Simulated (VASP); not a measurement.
Write the native input for VASP 6.6.1 that does the following.

```yaml
Task: single point
Functional: PBE
Dispersion: D3(BJ)
Potentials_or_basis: VASP PAW PBE potentials, release 64 (In_d, Bi_d, H)
Cutoff: 520 eV
k_mesh: 9 × 9 × 1
Occupations: gaussian, width 0.02 eV
Spin: no spin polarisation
Dipole_correction: yes
Further_INCAR_settings: ALGO = Fast; EDIFF = 1e-06; NBANDS = 23
```

The structure of InBiH2 lies in POSCAR:

```
InBiH2
1.0
    4.7357000000      0.0000000000      0.0000000000
   -2.3678500000      4.1012365047      0.0000000000
    0.0000000000      0.0000000000     32.0000000000
In Bi H
1 1 2
Direct
    0.3333333333      0.6666666667      0.5151041667
    0.6666666667      0.3333333333      0.4848958333
    0.3333333333      0.6666666667      0.5691666667
    0.6666666667      0.3333333333      0.4289583333
```

The cell was built by a generator and needn't be a form met in nature.

One way to write it, as run:

INCAR

```
ALGO = Fast
DIPOL = 0.5 0.5 0.500
EDIFF = 1E-6
ENCUT = 520
GGA = PE
IDIPOL = 3
ISIF = 2
ISMEAR = 0
IVDW = 12
LASPH = True
LCHARG = False
LDIPOL = True
LREAL = False
LWAVE = False
NBANDS = 23
NELM = 100
PREC = Accurate
SIGMA = 0.02
```

KPOINTS

```
k-points
0
Gamma
  9 9 1
```

Potentials or basis: VASP PAW PBE potentials, release 64 (In_d, Bi_d, H).

The run is started by

```console
$ cat potpaw_PBE.64/In_d/POTCAR potpaw_PBE.64/Bi_d/POTCAR potpaw_PBE.64/H/POTCAR > POTCAR
$ mpirun -np 1 vasp_std > vasp.out
```

It gave:

| Item | Value |
| --- | --- |
| Largest force | 0.211 eV/Å |
| Band gap on the k mesh | 0.42 eV, direct |
| Dispersion energy per atom | -0.090 eV |

Caveat: spin-orbit coupling is left out, which as a rule narrows the gap of such compounds by several tenths of an eV.

Run time: 3.4 min on 1 thread of Intel(R) Xeon(R) 6975P-C (Granite Rapids) (shared host), peak memory 0.71 GiB.
